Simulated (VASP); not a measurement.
SrCl$_{2}$ (fluorite), at 1.04 of the tabulated volume:

```xyz
3
Lattice="0.0000 3.5359 3.5359 3.5359 0.0000 3.5359 3.5359 3.5359 0.0000" Properties=species:S:1:pos:R:3 pbc="T T T"
Sr     0.0000     0.0000     0.0000
Cl     1.7680     1.7680     1.7680
Cl     5.3039     5.3039     5.3039
```

The lowest empty band near Γ, direction [111], from PBE with spin-orbit coupling in VASP (PAW); its two spin partners are averaged. The gap over the points computed is 5.18 eV, and the next band on that side lies 0.93 eV away at the edge.

Settings: 400 eV cut-off, 6×6×6 Γ-centred mesh, Gaussian smearing of 0.050 eV, potentials Sr_sv Cl.

```csv
distance from the edge in k (1/Å),distance in energy (meV)
0.018,3.2
0.025,6.2
0.035,12.1
0.050,24.6
0.070,48.0
```

Task: Fit E(1 + αE) = ħ²k²/2m* (ħ²/2m0 = 3.810 eV Å²) and predict the row at 0.095 1/Å.

Result: The rows don't resolve α, so a parabola serves: the electron mass is m* = 0.388 m0, and so 88.5 meV. The run gave 87.7 meV, -0.8 meV from the fit.

Left out are points under 3 meV from the edge, since the levels carry 0.1 meV, and points farther than half the way to the next band.

The compound is SrCl2 in the fluorite structure. The cell was not relaxed at this level.
